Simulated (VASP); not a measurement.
```
CELL_PARAMETERS angstrom
      2.91000     0.00000     0.00000
      0.00000     2.91000     0.00000
      0.00000     0.00000     2.91000
ATOMIC_POSITIONS crystal
  Al 0.49229 0.50068 0.50528
  Fe 0.00771 0.99932 0.99472
```

Level of theory: PBE GGA, VASP's PBE PAW potentials (set 64) (plane waves; VASP). Numerical set-up: 300 eV cut-off, 10×10×10 Γ-centred mesh, Gaussian smearing of 0.14 eV, potentials Al Fe.

At this cut-off the stress carries a Pulay error, which pulls relaxed volumes low.

Q: Which forces act on the atoms, in eV/Å?

A: 
```csv
atom,Fx,Fy,Fz
Al1,0.318,-0.028,-0.218
Fe2,-0.318,0.028,0.218
```

Q: Give the stress tensor in GPa (positive for a compressed cell).

A: 
```
-6.75  -0.02  -0.19
-0.02  -6.63   0.02
-0.19   0.02  -6.69
```
The pressure is its mean diagonal, -6.69 GPa.

The structure is a typed FeAl crystal. The cell was not relaxed at this level, atoms are displaced from their ideal sites. The run is not spin-polarised, so no magnetic state was tried. The electron count is odd and the run is not spin-polarised, which forces a metal.
